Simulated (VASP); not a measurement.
Here is the system:

```
In
1.0
   -1.60528     1.60528     2.47393
    1.60528    -1.60528     2.47393
    1.60528     1.60528    -2.47393
In
1
Direct
  0.00000   0.00000   0.00000
```

The numbers are results of PBEsol GGA, VASP's PBE PAW potentials (set 64) (plane waves; VASP), not measurements. Settings: 480 eV cut-off, 14×14×14 Γ-centred mesh, first-order Methfessel-Paxton smearing of 0.10 eV, potentials In_d.

Each row applies one change to this cell, which was relaxed at other settings and keeps the small stress of the first row; at a fixed cut-off the stress holds a Pulay part, so it need not integrate to ΔE exactly. Stress is in GPa, positive when the cell is compressed.

| change | ΔE (meV/atom) | σxx | σyy | σzz | largest shear component, with its sign (GPa) | largest force (eV/Å) |
|---|---|---|---|---|---|---|
| none | 0.0 | 0.01 | 0.01 | 0.05 | 0.00 | 0.000 |
| uniaxial strain of +3.0 % along y | 3.8 | -0.97 | -1.41 | -1.14 | 0.00 | 0.000 |
| isotropic strain of -3.0 % | … | … | … | … | … | … |
| biaxial strain of -1.0 % in the xy plane | 2.1 | 1.21 | 1.21 | 0.63 | 0.00 | 0.000 |
| biaxial strain of -4.0 % in the xy plane | 32.9 | 5.45 | 5.45 | 3.60 | 0.00 | 0.000 |
| uniaxial strain of -3.0 % along x | 7.6 | 3.16 | 0.99 | 0.75 | 0.00 | 0.000 |
| isotropic strain of -2.0 % | … | … | … | … | … | … |

Q: Complete the blanks.

A: 
- isotropic strain of -2.0 %, ΔE (meV/atom): 15.2
- isotropic strain of -2.0 %, σxx: 3.29
- isotropic strain of -2.0 %, σyy: 3.29
- isotropic strain of -2.0 %, σzz: 3.29
- isotropic strain of -2.0 %, largest shear component, with its sign (GPa): 0.00
- isotropic strain of -2.0 %, largest force (eV/Å): 0.000
- isotropic strain of -3.0 %, ΔE (meV/atom): 35.0
- isotropic strain of -3.0 %, σxx: 5.36
- isotropic strain of -3.0 %, σyy: 5.36
- isotropic strain of -3.0 %, σzz: 5.34
- isotropic strain of -3.0 %, largest shear component, with its sign (GPa): 0.00
- isotropic strain of -3.0 %, largest force (eV/Å): 0.000

Failed runs are left out, and for metals the shear rows, which the mesh's noise covers.

The compound is In in the bct structure.
